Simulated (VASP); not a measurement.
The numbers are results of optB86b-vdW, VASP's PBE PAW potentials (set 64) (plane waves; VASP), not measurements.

VASP ran on this input.

File POSCAR:
```
MnAs
1
    1.8119583247    -3.1384034181     0.0000000000
    1.8119583247     3.1384034181     0.0000000000
    0.0000000000     0.0000000000     5.4372134682
Mn As
2 2
Direct
  0.0000000000   0.0000000000   0.5000000000
  0.0000000000   0.0000000000   0.0000000000
  0.3333330000   0.6666670000   0.2500000000
  0.6666670000   0.3333330000   0.7500000000
```

### INCAR
```
SYSTEM=MnAs
PREC=Accurate; ENCUT=520; LREAL=.FALSE.
LASPH=.TRUE.; ICHARG=11
EDIFF=1E-7; NELM=100; ALGO=Normal
LMAXMIX=4
ISMEAR=0; SIGMA=0.05
GGA=MK; LUSE_VDW=.TRUE.; AGGAC=0.0
PARAM1=0.1234; PARAM2=1.0
MAGMOM=2*2.7 2*-0.1
ISPIN=2
LWAVE=.FALSE.; LCHARG=.FALSE.; LORBIT=11
```

### KPOINTS
```
k-points along high-symmetry lines
10
Line-mode
Reciprocal
  0.000000   0.000000   0.000000 ! GAMMA
  0.000000   0.500000   0.000000 ! M

  0.000000   0.500000   0.000000 ! M
 -0.333333   0.666667   0.000000 ! K

 -0.333333   0.666667   0.000000 ! K
  0.000000   0.000000   0.000000 ! GAMMA

  0.000000   0.000000   0.000000 ! GAMMA
  0.000000   0.000000   0.500000 ! A

  0.000000   0.000000   0.500000 ! A
  0.000000   0.500000   0.500000 ! L

  0.000000   0.500000   0.500000 ! L
 -0.333333   0.666667   0.500000 ! H

 -0.333333   0.666667   0.500000 ! H
  0.000000   0.000000   0.500000 ! A

  0.000000   0.500000   0.500000 ! L
  0.000000   0.500000   0.000000 ! M

 -0.333333   0.666667   0.500000 ! H
 -0.333333   0.666667   0.000000 ! K
```

POTCAR, in this order: Mn_pv As (PBE.64 set). Program: vasp_std. Read from the step before: CHGCAR.

The resulting files:

File OUTCAR:
```
 ion  position               nearest neighbor table
   1  0.000  0.000  0.500-   3 2.50   4 2.50   4 2.50   3 2.50   4 2.50   3 2.50   2 2.72   2 2.72
  LATTYP: Found a hexagonal cell.
 ALAT       =     3.6239162497
 C/A-ratio  =     1.5003695156
 Subroutine PRICEL returns:
 Original cell was already a primitive cell.
 Subroutine GETGRP returns: Found 24 space group operations
The static configuration has the point symmetry D_3d.
 The point group associated with its full space group is D_6h.
The dynamic configuration has the point symmetry D_3d.
The overall configuration has the point symmetry D_3d.
 Subroutine INISYM returns: Found 24 space group operations
   k-points           NKPTS =     90   k-points in BZ     NKDIM =     90   number of bands    NBANDS=     25
   number of dos      NEDOS =    301   number of ions     NIONS =      4
   total plane-waves  NPLWV =  31360
   dimension x,y,z NGX =    28 NGY =   28 NGZ =   40
   dimension x,y,z NGXF=    56 NGYF=   56 NGZF=   80
   ions per type =               2   2
   PREC   = accura    normal or accurate (medium, high low for compatibility)
   ISTART =      0    job   : 0-new  1-cont  2-samecut
   ICHARG =     11    charge: 1-file 2-atom 10-const
   ISPIN  =      2    spin polarized calculation?
   LNONCOLLINEAR =      F non collinear calculations
   LSORBIT =      F    spin-orbit coupling
   INIWAV =      1    electr: 0-lowe 1-rand  2-diag
   ENCUT  =  520.0 eV  38.22 Ry    6.18 a.u.   6.74  6.74 10.11*2*pi/ulx,y,z
   NELM   =    100;   NELMIN=  2; NELMDL= -5     # of ELM steps
   EDIFF  = 0.1E-06   stopping-criterion for ELM
   LREAL  =      F    real-space projection
   NLSPLINE    = F    spline interpolate recip. space projectors
   LMAXMIX     =    4 max onsite mixed and CHGCAR
   VOSKOWN=      0    Vosko Wilk Nusair interpolation
   EDIFFG = 0.1E-05   stopping-criterion for IOM
   NSW    =      0    number of steps for IOM
   NBLOCK =      1;   KBLOCK =      1    inner block; outer block
   IBRION =     -1    ionic relax: 0-MD 1-quasi-New 2-CG
   NFREE  =      0    steps in history (QN), initial steepest desc. (CG)
   ISIF   =      2    stress and relaxation
   ISYM   =      2    0-nonsym 1-usesym 2-fastsym
...
```

File OSZICAR:
```
       N       E                     dE             d eps       ncg     rms          rms(c)
DAV:   1     0.342253226666E+03    0.34225E+03   -0.20273E+04  9464   0.158E+03
DAV:   2    -0.103400243092E+01   -0.34329E+03   -0.33258E+03  9123   0.432E+02
DAV:   3    -0.183781903288E+02   -0.17344E+02   -0.16738E+02 10657   0.105E+02
DAV:   4    -0.187182212276E+02   -0.34003E+00   -0.33884E+00  9500   0.139E+01
DAV:   5    -0.187228771494E+02   -0.46559E-02   -0.46554E-02 10082   0.184E+00
DAV:   6    -0.187230232409E+02   -0.14609E-03   -0.14609E-03  9741   0.314E-01
DAV:   7    -0.187230294998E+02   -0.62588E-05   -0.62586E-05 10221   0.619E-02
DAV:   8    -0.187230298144E+02   -0.31460E-06   -0.31466E-06  9203   0.134E-02
DAV:   9    -0.187230298315E+02   -0.17162E-07   -0.17004E-07  6829   0.307E-03
   1 F= -.18723030E+02 E0= -.18720381E+02  d E =-.529748E-02  mag=     5.2011
```

File OUTCAR:
```



 magnetization (x)

# of ion       s       p       d       tot
------------------------------------------
    1        0.031   0.020   2.568   2.619
    2        0.031   0.020   2.568   2.619
    3        0.004  -0.100   0.006  -0.090
    4        0.004  -0.100   0.006  -0.090
--------------------------------------------------
tot          0.070  -0.159   5.148   5.059
```
(Selected blocks of OUTCAR.)

**OUTCAR**
```
 val. band max:        7.6964844024   @ k =   0.0000   0.0000   0.3333

 cond. band min:       7.7072757914   @ k =  -0.2963   0.5926   0.5000



 spin component 1

 k-point     1 :       0.0000    0.0000    0.0000
  band No.  band energies     occupation
      1     -41.7662      1.00000
      2     -41.7662      1.00000
      3     -41.7497      1.00000
      4     -41.7497      1.00000
      5     -41.6140      1.00000
      6     -41.4521      1.00000
      7      -6.0899      1.00000
      8      -3.0890      1.00000
      9       0.8623      1.00000
     10       3.3336      1.00000
     11       3.3336      1.00000
     12       4.2616      1.00000
     13       4.8833      1.00000
     14       4.8833      1.00000
     15       5.1972      1.00000
     16       5.1972      1.00000
     17       6.2783      1.00000
     18       6.2783      1.00000
     19       7.8702      0.00000
     20       8.3183      0.00000
     21       8.3183      0.00000
     22       9.5567      0.00000
     23      11.0694      0.00000
     24      11.0695      0.00000
     25      11.6750      0.00000

 k-point     2 :       0.0000    0.0556    0.0000
  band No.  band energies     occupation
      1     -41.7665      1.00000
      2     -41.7663      1.00000
      3     -41.7500      1.00000
      4     -41.7498      1.00000
      5     -41.6139      1.00000
      6     -41.4520      1.00000
      7      -6.0490      1.00000
      8      -3.0842      1.00000
      9       0.9108      1.00000
     10       3.3239      1.00000
     11       3.3457      1.00000
     12       4.2523      1.00000
     13       4.8404      1.00000
     14       4.8601      1.00000
     15       5.1513      1.00000
     16       5.2138      1.00000
     17       6.2590      1.00000
     18       6.2769      1.00000
     19       7.8597      0.00000
     20       8.0781      0.00000
     21       8.2607      0.00000
     22       9.6220      0.00000
...
```

The density is held fixed in this step, so its total energy and stress have no physical meaning. The site moments are summed over the k-points of the band path alone, so they only roughly stand for those of a full mesh. The result is a ferromagnetic metal: bands cross the Fermi level, and the lines "val. band max" and "cond. band min" give only the levels next to it on this path, not the edges of a gap.

The compound is MnAs in the NiAs type structure. It was relaxed first, which changed the volume by -9 %.
